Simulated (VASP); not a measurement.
Input:

```
CdTe
1.0
    0.00000     3.20287     3.20287
    3.20287     0.00000     3.20287
    3.20287     3.20287     0.00000
Cd Te
1 1
Direct
  0.00000   0.00000   0.00000
  0.25000   0.25000   0.25000
```

Level of theory: LDA (Ceperley-Alder, Perdew-Zunger), VASP's LDA PAW potentials (set 64) (plane waves; VASP). Settings: 480 eV cut-off, 8×8×8 Γ-centred mesh, Gaussian smearing of 0.050 eV, potentials Cd Te.

Unless said otherwise, spin-orbit coupling is left out, though it shifts the bands of the heavy elements here.

Each row applies one change to this cell, which was relaxed at other settings and keeps the small stress of the first row; at a fixed cut-off the stress holds a Pulay part, so it need not integrate to ΔE exactly. Stress is in GPa, positive when the cell is compressed; gaps are those on the k-mesh, and 0.00 means metallic.

| change | ΔE (meV/atom) | σxx | σyy | σzz | largest shear component, with its sign (GPa) | gap (eV) |
|---|---|---|---|---|---|---|
| none | 0.0 | 0.31 | 0.31 | 0.31 | 0.00 | 0.66 |
| shear strain γ_xy = +0.5 % with the ions relaxed | 0.1 | 0.32 | 0.32 | 0.32 | -0.11 | 0.65 |
| shear strain γ_xy = -0.5 % with the ions relaxed | 0.1 | 0.32 | 0.32 | 0.32 | 0.11 | 0.65 |
| shear strain γ_xy = +1.0 % with the ions relaxed | 0.2 | 0.32 | 0.32 | 0.32 | -0.21 | 0.63 |
| shear strain γ_xy = -1.0 % with the ions relaxed | 0.2 | 0.32 | 0.32 | 0.32 | 0.21 | 0.63 |
| shear strain γ_xy = +1.5 % with the ions relaxed | 0.5 | 0.32 | 0.32 | 0.31 | -0.32 | 0.62 |
| shear strain γ_xy = -1.5 % with the ions relaxed | 0.5 | 0.32 | 0.32 | 0.32 | 0.32 | 0.62 |
| shear strain γ_xy = +2.0 % with the ions relaxed | 0.9 | 0.32 | 0.32 | 0.31 | -0.43 | 0.60 |
| shear strain γ_xy = -2.0 % with the ions relaxed | 0.9 | 0.32 | 0.32 | 0.31 | 0.43 | 0.60 |
| shear strain γ_xy = +2.5 % with the ions relaxed | 1.4 | 0.31 | 0.31 | 0.31 | -0.54 | 0.59 |
| shear strain γ_xy = -2.5 % with the ions relaxed | 1.4 | 0.32 | 0.32 | 0.31 | 0.54 | 0.59 |
| shear strain γ_xy = +3.0 % with the ions relaxed | 2.0 | 0.31 | 0.31 | 0.31 | -0.65 | 0.57 |
| shear strain γ_xy = -3.0 % with the ions relaxed | 2.0 | 0.31 | 0.31 | 0.31 | 0.65 | 0.57 |

Failed runs are left out, and for metals the shear rows, which the mesh's noise covers.

The compound is CdTe in the zinc blende structure.
